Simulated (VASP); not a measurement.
BiOF (space group P4/nmm): computed properties

The numbers are results of PBEsol GGA, VASP's PBE PAW potentials (set 64) (plane waves; VASP), not measurements.

| Quantity | Result |
|---|---|
| space group | P4/nmm (129) |
| cell | a = 3.7341 Å, b = 3.7341 Å, c = 6.1625 Å, α = 90.00°, β = 90.00°, γ = 90.00° |
| volume per atom | 14.32 Å^3/atom |
| band gap (over mesh and band path) | 3.16 eV |
| smallest direct gap (over mesh and band path) | 3.16 eV |
| band-edge character without spin-orbit coupling | direct, Z to Z |
| band gap with spin-orbit coupling | 2.83 eV |
| density | 9.43 g/cm³ |
| mean ε∞ (DFPT) | 5.03 |
| mean ε∞ (independent particles) | 5.44 |
| mean static ε | 918.66 |
| optical Γ-point spectrum | 12 (×2), 47 (×2), 131 (×2), 158, 170, 230, 339 (×2), 424, 506 (×2), 523 cm⁻¹ |

```cif
data_Bi2F2O2
_chemical_formula_sum 'Bi2 O2 F2'
_space_group_name_H-M_alt 'P 1'
_space_group_IT_number 1
_cell_length_a 3.73414
_cell_length_b 3.73414
_cell_length_c 6.16251
_cell_angle_alpha 90.000
_cell_angle_beta 90.000
_cell_angle_gamma 90.000
loop_
_space_group_symop_operation_xyz
  'x, y, z'
loop_
_atom_site_label
_atom_site_type_symbol
_atom_site_fract_x
_atom_site_fract_y
_atom_site_fract_z
_atom_site_occupancy
Bi1 Bi 0.00000 0.50000 0.78941 1
Bi2 Bi 0.50000 0.00000 0.21059 1
O1 O 0.00000 0.00000 0.00000 1
O2 O 0.50000 0.50000 0.00000 1
F1 F 0.50000 0.00000 0.64985 1
F2 F 0.00000 0.50000 0.35015 1
```

Unless said otherwise, spin-orbit coupling is left out, though it shifts the bands of the heavy elements here.

The structure comes from a computed database's BiOF entry (P4/nmm); how it stands against other phases isn't given here. It was relaxed first. Symmetry was kept, so distortions that lower it aren't found.
